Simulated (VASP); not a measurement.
OSZICAR of a VASP run on TaS$_{2}$ (space group P-3m1):

### OSZICAR
```
       N       E                     dE             d eps       ncg     rms          rms(c)
DAV:   1     0.848579979200E+02    0.84858E+02   -0.10438E+04  1508   0.115E+03
DAV:   2    -0.692993301723E+02   -0.15416E+03   -0.15218E+03  1962   0.297E+02
DAV:   3    -0.750091878180E+02   -0.57099E+01   -0.56459E+01  2025   0.573E+01
DAV:   4    -0.750758621066E+02   -0.66674E-01   -0.66650E-01  2013   0.666E+00
DAV:   5    -0.750773283212E+02   -0.14662E-02   -0.14660E-02  2064   0.908E-01    0.202E+01
DAV:   6    -0.698163812459E+02    0.52609E+01   -0.82100E+00  1752   0.233E+01    0.114E+01
DAV:   7    -0.675927904479E+02    0.22236E+01   -0.19156E+00  1969   0.898E+00    0.425E+00
DAV:   8    -0.681023710945E+02   -0.50958E+00   -0.97833E-01  1640   0.697E+00    0.218E+00
DAV:   9    -0.680281873002E+02    0.74184E-01   -0.14662E-01  1850   0.285E+00    0.355E-01
DAV:  10    -0.681033197425E+02   -0.75132E-01   -0.93684E-02  1619   0.221E+00    0.414E-01
DAV:  11    -0.681097690796E+02   -0.64493E-02   -0.45087E-03  2032   0.522E-01    0.156E-01
DAV:  12    -0.681124623774E+02   -0.26933E-02   -0.11651E-03  1871   0.270E-01    0.105E-01
DAV:  13    -0.681125936749E+02   -0.13130E-03   -0.98989E-04  1745   0.321E-01    0.545E-02
DAV:  14    -0.681129504618E+02   -0.35679E-03   -0.33661E-04  1717   0.205E-01    0.697E-03
DAV:  15    -0.681129447933E+02    0.56685E-05   -0.24629E-05  2095   0.445E-02    0.112E-02
DAV:  16    -0.681129630810E+02   -0.18288E-04   -0.41495E-06  1857   0.195E-02    0.633E-03
DAV:  17    -0.681129520605E+02    0.11021E-04   -0.13627E-06  1373   0.129E-02    0.399E-03
DAV:  18    -0.681129556830E+02   -0.36225E-05   -0.12282E-06  1282   0.107E-02    0.755E-04
DAV:  19    -0.681129521082E+02    0.35748E-05   -0.93030E-08  1044   0.349E-03    0.422E-04
DAV:  20    -0.681129524633E+02   -0.35507E-06   -0.10968E-08  1002   0.982E-04
   1 F= -.68112952E+02 E0= -.68113015E+02  d E =-.681130E+02
```

**Question.** Which electronic solver shows in the log?

**Answer.** It is blocked Davidson (ALGO = Normal, or the opening steps of other solvers). The INCAR had ALGO = Normal.

**Question.** Can the final energy be trusted as converged?

**Answer.** Self-consistency was reached. It stopped with EDIFF = 1E-6, NELM = 100, NSW = 60 and EDIFFG = -0.02 after 1 ionic step (r2SCAN meta-GGA, plane waves, VASP's PBE PAW potentials (set 64)).

The structure comes from a computed database's TaS2 entry (P-3m1); how it stands against other phases isn't given here. It was relaxed first. The start is the result of an earlier pass. The electron count is odd and the run is not spin-polarised, which forces a metal.
